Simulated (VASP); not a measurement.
Here is a VASP 6.6.1 calculation.

The input INCAR:

```
PREC = Accurate ; ENCUT = 520
EDIFF = 1E-6 ; ISMEAR = 0
SIGMA = 0.1 ; LREAL = False
LASPH = True ; NELM = 100
ALGO = Normal ; ISIF = 2
LWAVE = False ; LCHARG = False
GGA = PE ; NBANDS = 21
```

Contents of KPOINTS:

```
regular mesh
0
Gamma
  4 4 4
```

Contents of POSCAR:

```
CsB5
1.0
    0.0000000000      3.5376647200      3.5376647200
    3.5376647200      0.0000000000      3.5376647200
    3.5376647200      3.5376647200      0.0000000000
Cs B
1 5
Direct
    0.0000000000      0.0000000000      0.0000000000
    0.2500000000      0.2500000000      0.2500000000
    0.1250000000      0.6250000000      0.6250000000
    0.6250000000      0.6250000000      0.6250000000
    0.6250000000      0.1250000000      0.6250000000
    0.6250000000      0.6250000000      0.1250000000
```

Potentials or basis: VASP PAW PBE potentials, release 64 (Cs_sv, B).

Run with:

```sh
$ cat potpaw_PBE.64/Cs_sv/POTCAR potpaw_PBE.64/B/POTCAR > POTCAR
$ mpirun -np 1 vasp_std > vasp.out
```

**Question.** Predict the band gap on the k mesh.

**Answer.** None (metal or under the smearing width).

**Question.** Estimate the pressure.

**Answer.** -7.7 GPa.

Caveat: the k mesh is coarse (spacing up to 0.38 Å⁻¹), so the values aren't converged. Spin-orbit coupling is left out, which matters for the levels of Cs.

Timing: the PBE single point behind this (6 atoms in its input) took 20 s of wall time on one MPI rank of Intel Xeon Platinum 8375C (Ice Lake). The host was shared with other jobs.
